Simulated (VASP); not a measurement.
OSZICAR of a VASP run on Cr (space group Im-3m):

### OSZICAR
```
       N       E                     dE             d eps       ncg     rms          rms(c)
DAV:   1     0.212310820243E+03    0.21231E+03   -0.11921E+04  4272   0.124E+03
DAV:   2    -0.127320756734E+02   -0.22504E+03   -0.22041E+03  4313   0.394E+02
DAV:   3    -0.199353253835E+02   -0.72032E+01   -0.70484E+01  4525   0.843E+01
DAV:   4    -0.200539850112E+02   -0.11866E+00   -0.11850E+00  5728   0.976E+00
DAV:   5    -0.200560568455E+02   -0.20718E-02   -0.20711E-02  4875   0.115E+00    0.229E+01
DAV:   6    -0.186524595811E+02    0.14036E+01   -0.16818E+01  4406   0.457E+01    0.525E+00
DAV:   7    -0.187561060600E+02   -0.10365E+00   -0.65445E-01  4499   0.666E+00    0.306E+00
DAV:   8    -0.187615261863E+02   -0.54201E-02   -0.15677E-02  5583   0.129E+00    0.131E+00
DAV:   9    -0.187577903993E+02    0.37358E-02   -0.63494E-03  4748   0.937E-01    0.261E-01
DAV:  10    -0.187584902389E+02   -0.69984E-03   -0.10434E-03  4788   0.349E-01    0.100E-01
DAV:  11    -0.187585363671E+02   -0.46128E-04   -0.60863E-05  6003   0.751E-02    0.413E-02
DAV:  12    -0.187585337129E+02    0.26542E-05   -0.12581E-05  4621   0.255E-02    0.190E-02
DAV:  13    -0.187585280532E+02    0.56597E-05   -0.28854E-06  4444   0.176E-02    0.693E-03
DAV:  14    -0.187585295496E+02   -0.14964E-05   -0.47598E-07  2716   0.660E-03    0.175E-03
DAV:  15    -0.187585296569E+02   -0.10732E-06   -0.69043E-08  2626   0.201E-03
   1 F= -.18758530E+02 E0= -.18758057E+02  d E =-.187585E+02  mag=     0.0001
       N       E                     dE             d eps       ncg     rms          rms(c)
DAV:   1    -0.533758778588E+02   -0.34617E+02   -0.67299E+02  4400   0.305E+02    0.793E+01
DAV:   2    -0.198557196019E+02    0.33520E+02   -0.10815E+02  4379   0.141E+02    0.182E+01
DAV:   3    -0.185281097985E+02    0.13276E+01   -0.65562E+00  4679   0.244E+01    0.151E+01
DAV:   4    -0.182264603636E+02    0.30165E+00   -0.78601E-01  4379   0.108E+01    0.355E+00
DAV:   5    -0.181869540616E+02    0.39506E-01   -0.13444E-01  4687   0.359E+00    0.587E-01
DAV:   6    -0.181854184820E+02    0.15356E-02   -0.58737E-03  5702   0.666E-01    0.248E-01
DAV:   7    -0.181852517801E+02    0.16670E-03   -0.29271E-04  4588   0.144E-01    0.171E-01
DAV:   8    -0.181851380169E+02    0.11376E-03   -0.22823E-04  4433   0.182E-01    0.128E-02
DAV:   9    -0.181851449598E+02   -0.69429E-05   -0.28318E-06  4059   0.195E-02    0.119E-02
DAV:  10    -0.181851459214E+02   -0.96169E-06   -0.51412E-07  2467   0.855E-03
   2 F= -.18185146E+02 E0= -.18185010E+02  d E =0.573384E+00  mag=    -0.0000
       N       E                     dE             d eps       ncg     rms          rms(c)
DAV:   1    -0.348776036436E+02   -0.16692E+02   -0.34121E+02  4272   0.268E+02    0.311E+01
DAV:   2    -0.195207374717E+02    0.15357E+02   -0.79347E+01  4256   0.890E+01    0.712E+00
DAV:   3    -0.191534066529E+02    0.36733E+00   -0.10384E+00  4316   0.111E+01    0.553E+00
DAV:   4    -0.190586304991E+02    0.94776E-01   -0.21941E-01  4469   0.542E+00    0.551E-01
DAV:   5    -0.190569205119E+02    0.17100E-02   -0.17459E-02  5031   0.145E+00    0.308E-01
DAV:   6    -0.190563417164E+02    0.57880E-03   -0.37684E-04  5513   0.162E-01    0.188E-01
DAV:   7    -0.190560914148E+02    0.25030E-03   -0.11780E-04  4480   0.109E-01    0.339E-02
DAV:   8    -0.190560745866E+02    0.16828E-04   -0.12493E-05  4625   0.301E-02    0.227E-03
DAV:   9    -0.190560736278E+02    0.95873E-06   -0.19507E-07  2677   0.437E-03
   3 F= -.19056074E+02 E0= -.19055784E+02  d E =-.297544E+00  mag=    -0.0000
       N       E                     dE             d eps       ncg     rms          rms(c)
DAV:   1    -0.190702083765E+02   -0.14134E-01   -0.26445E-01  4284   0.679E+00    0.969E-01
DAV:   2    -0.190574545500E+02    0.12754E-01   -0.65293E-02  4283   0.275E+00    0.167E-01
DAV:   3    -0.190572256629E+02    0.22889E-03   -0.47195E-04  4580   0.258E-01    0.970E-02
DAV:   4    -0.190571258085E+02    0.99854E-04   -0.16298E-04  4409   0.142E-01    0.146E-02
DAV:   5    -0.190571212256E+02    0.45830E-05   -0.12937E-05  5270   0.396E-02    0.778E-03
DAV:   6    -0.190571193354E+02    0.18902E-05   -0.34568E-07  2601   0.536E-03    0.258E-03
DAV:   7    -0.190571191328E+02    0.20252E-06   -0.21226E-07  2350   0.490E-03
   4 F= -.19057119E+02 E0= -.19056826E+02  d E =-.298589E+00  mag=    -0.0000
       N       E                     dE             d eps       ncg     rms          rms(c)
DAV:   1    -0.190597640844E+02   -0.26447E-02   -0.53162E-02  4284   0.305E+00    0.431E-01
DAV:   2    -0.190572197246E+02    0.25444E-02   -0.12848E-02  4265   0.122E+00    0.729E-02
DAV:   3    -0.190571752373E+02    0.44487E-04   -0.85728E-05  4580   0.107E-01    0.429E-02
DAV:   4    -0.190571554455E+02    0.19792E-04   -0.32134E-05  4427   0.631E-02    0.648E-03
DAV:   5    -0.190571540311E+02    0.14144E-05   -0.23605E-06  4217   0.172E-02    0.333E-03
DAV:   6    -0.190571532890E+02    0.74214E-06   -0.98979E-08  2380   0.297E-03
   5 F= -.19057153E+02 E0= -.19056858E+02  d E =-.298624E+00  mag=     0.0000
       N       E                     dE             d eps       ncg     rms          rms(c)
DAV:   1    -0.190604393028E+02   -0.32853E-02   -0.67586E-02  4296   0.345E+00    0.484E-01
DAV:   2    -0.190571791452E+02    0.32602E-02   -0.16625E-02  4280   0.139E+00    0.806E-02
DAV:   3    -0.190571200120E+02    0.59133E-04   -0.11970E-04  4575   0.128E-01    0.471E-02
DAV:   4    -0.190570946315E+02    0.25380E-04   -0.40898E-05  4421   0.714E-02    0.721E-03
DAV:   5    -0.190570950051E+02   -0.37362E-06   -0.29800E-06  4718   0.192E-02
   6 F= -.19057095E+02 E0= -.19056802E+02  d E =0.582838E-04  mag=     0.0000
       N       E                     dE             d eps       ncg     rms          rms(c)
DAV:   1    -0.190586641407E+02   -0.15695E-02   -0.30207E-02  4296   0.230E+00    0.325E-01
DAV:   2    -0.190572098698E+02    0.14543E-02   -0.73649E-03  4277   0.924E-01    0.548E-02
DAV:   3    -0.190571849827E+02    0.24887E-04   -0.49350E-05  4583   0.812E-02    0.322E-02
DAV:   4    -0.190571738622E+02    0.11120E-04   -0.18101E-05  4431   0.474E-02    0.506E-03
DAV:   5    -0.190571729996E+02    0.86264E-06   -0.96228E-07  2842   0.114E-02
   7 F= -.19057173E+02 E0= -.19056879E+02  d E =-.197106E-04  mag=    -0.0000
```

Task: Which electronic solver shows in the log?

Result: It is blocked Davidson (ALGO = Normal, or the opening steps of other solvers). The INCAR had ALGO = Normal.

Task: How was spin treated?

Result: Collinear spin (ISPIN = 2): the summary line carries one mag value, 0.00 μB in the cell.

Task: Can the final energy be trusted as converged?

Result: The calculation finished and met its thresholds. It stopped with EDIFF = 1E-6, NELM = 100, NSW = 60 and EDIFFG = -0.01 after 7 ionic steps (PBE GGA, plane waves, VASP's PBE PAW potentials (set 64)). Energy and stress use the plane-wave basis of the starting cell. The run has a spin-polarised start. The moments fell to zero on both atoms, so the final energy is that of non-magnetic Cr. Other spin orders were not tried in this run. Chromium's ground state is antiferromagnetic.

The structure comes from a computed database's Cr entry (Im-3m); how it stands against other phases isn't given here. This run relaxes it. Symmetry was kept, so distortions that lower it aren't found.
